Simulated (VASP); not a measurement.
All values below come from PBE GGA, VASP's PBE PAW potentials (set 64) (plane waves; VASP).

VASP input:

### INCAR
```
ALGO=Normal
DIPOL=0.5 0.5 0.5
EDIFF=1E-6
ENCUT=400
GGA=PE
IDIPOL=3
ISMEAR=1
ISPIN=2
LASPH=T
LCHARG=F
LDIPOL=T
LMAXMIX=4
LORBIT=11
LREAL=F
LVHAR=T
LWAVE=F
MAGMOM=2.5 2.5 2.5 2.5 2.5 2.5 2.5 2.5 2.5 2.5 2.5 2.5 2.5 2.5 2.5 2.5
NELM=100
NELMIN=4
PREC=Normal
SIGMA=0.1
SYSTEM=Fe16
```

KPOINTS:
```
Automatic mesh
0
Gamma
6 7 1
0 0 0
```

File POSCAR:
```
Fe16
1
    5.6674620816     0.0000000000     0.0000000000
    2.8337310408     4.0075009450     0.0000000000
    0.0000000000     0.0000000000    19.8343291717
Fe
16
Direct
  0.7500000000   0.5000000000   0.3485970688
  0.2500000000   0.5000000000   0.3485970688
  0.7500000000   0.0000000000   0.3485970688
  0.2500000000   1.0000000000   0.3485970688
  0.0000000000   1.0000000000   0.4490107493
  0.5000000000   1.0000000000   0.4490107493
  0.0000000000   0.5000000000   0.4490107493
  0.5000000000   0.5000000000   0.4490107493
  0.7500000000   0.5000000000   0.5509892507
  0.2500000000   0.5000000000   0.5509892507
  0.7500000000   1.0000000000   0.5509892507
  0.2500000000   1.0000000000   0.5509892507
  0.0000000000   1.0000000000   0.6514029312
  0.5000000000   0.0000000000   0.6514029312
  1.0000000000   0.5000000000   0.6514029312
  0.5000000000   0.5000000000   0.6514029312
```

POTCAR, in this order: Fe (PBE.64 set). Program: vasp_std. Read from the step before: WAVECAR.

The run wrote:

File OSZICAR:
```
       N       E                     dE             d eps       ncg     rms          rms(c)
DAV:   1    -0.124920519204E+03   -0.12492E+03   -0.91460E-08  5240   0.251E-03    0.180E-03
DAV:   2    -0.124920520117E+03   -0.91303E-06   -0.15267E-06  4992   0.192E-02    0.133E-02
DAV:   3    -0.124920519008E+03    0.11098E-05   -0.10926E-06  4776   0.168E-02    0.535E-04
DAV:   4    -0.124920519113E+03   -0.10551E-06   -0.16215E-08  4608   0.655E-04
   1 F= -.12492052E+03 E0= -.12492108E+03  d E =0.168174E-02  mag=    39.4196
```

OUTCAR:
```
------------------------ aborting loop because EDIFF is reached ----------------------------------------
  FORCE on cell =-STRESS in cart. coord.  units (eV):
  Direction    XX          YY          ZZ          XY          YZ          ZX
  --------------------------------------------------------------------------------------
  Total       -4.7438554     -4.2506600     -0.1892937      0.0000000      0.0000000      0.0000000
  in kB      -16.8718324    -15.1177505     -0.6732354      0.0000000      0.0000000      0.0000000
  external PRESSURE =     -10.8876061 kB  Pullay stress =       0.0000000 kB
  volume of cell :      450.48
      direct lattice vectors                 reciprocal lattice vectors
     5.667462082  0.000000000  0.000000000     0.176445821 -0.124766034  0.000000000
     2.833731041  4.007500945  0.000000000     0.000000000  0.249532068  0.000000000
     0.000000000  0.000000000 19.834329172     0.000000000  0.000000000  0.050417637
 POSITION                                       TOTAL-FORCE (eV/Angst)
 -----------------------------------------------------------------------------------
      5.66746      2.00375      6.91419        -0.000000     -0.000000     -0.002595
      2.83373      2.00375      6.91419         0.000000      0.000000     -0.002595
      4.25060      0.00000      6.91419         0.000000      0.000000     -0.002595
      1.41687      0.00000      6.91419        -0.000000     -0.000000     -0.002595
      0.00000      0.00000      8.90583        -0.000000      0.000000     -0.041057
      2.83373      0.00000      8.90583         0.000000      0.000000     -0.041057
      1.41687      2.00375      8.90583         0.000000     -0.000000     -0.041057
      4.25060      2.00375      8.90583        -0.000000      0.000000     -0.041057
      5.66746      2.00375     10.92850         0.000000      0.000000      0.041057
      2.83373      2.00375     10.92850        -0.000000     -0.000000      0.041057
      4.25060      0.00000     10.92850        -0.000000     -0.000000      0.041057
      1.41687      0.00000     10.92850        -0.000000      0.000000      0.041057
      0.00000      0.00000     12.92014        -0.000000     -0.000000      0.002595
      2.83373      0.00000     12.92014        -0.000000      0.000000      0.002595
      1.41687      2.00375     12.92014         0.000000      0.000000      0.002595
      4.25060      2.00375     12.92014        -0.000000      0.000000      0.002595
 -----------------------------------------------------------------------------------
    total drift:                               -0.000000      0.000000      0.000000
  FREE ENERGIE OF THE ION-ELECTRON SYSTEM (eV)
  ---------------------------------------------------
  free  energy   TOTEN  =      -124.9205191131 eV

  energy  without entropy=     -124.9222008535  energy(sigma->0) =     -124.92107969

 total charge

# of ion       s       p       d       tot
------------------------------------------
    1        0.477   0.400   6.218   7.095
    2        0.477   0.400   6.218   7.095
    3        0.477   0.400   6.218   7.095
    4        0.477   0.400   6.218   7.095
    5        0.483   0.529   6.251   7.263
    6        0.483   0.529   6.251   7.263
    7        0.483   0.529   6.251   7.263
    8        0.483   0.529   6.251   7.263
    9        0.483   0.529   6.251   7.263
   10        0.483   0.529   6.251   7.263
   11        0.483   0.529   6.251   7.263
   12        0.483   0.529   6.251   7.263
   13        0.477   0.400   6.218   7.095
   14        0.477   0.400   6.218   7.095
   15        0.477   0.400   6.218   7.095
   16        0.477   0.400   6.218   7.095
--------------------------------------------------
tot          7.676   7.433  99.754 114.863

 magnetization (x)

# of ion       s       p       d       tot
------------------------------------------
    1       -0.006  -0.016   2.585   2.563
    2       -0.006  -0.016   2.585   2.563
    3       -0.006  -0.016   2.585   2.563
    4       -0.006  -0.016   2.585   2.563
    5       -0.016  -0.055   2.385   2.314
    6       -0.016  -0.055   2.385   2.314
    7       -0.016  -0.055   2.385   2.314
    8       -0.016  -0.055   2.385   2.314
    9       -0.016  -0.055   2.385   2.314
   10       -0.016  -0.055   2.385   2.314
   11       -0.016  -0.055   2.385   2.314
   12       -0.016  -0.055   2.385   2.314
   13       -0.006  -0.016   2.585   2.563
   14       -0.006  -0.016   2.585   2.563
   15       -0.006  -0.016   2.585   2.563
   16       -0.006  -0.016   2.585   2.563
--------------------------------------------------
tot         -0.173  -0.569  39.763  39.021
```
(Selected blocks of OUTCAR.)

The run did not end as a converged relaxation.

The cell is a thin slab with vacuum, built from Fe (bcc): (110) face.
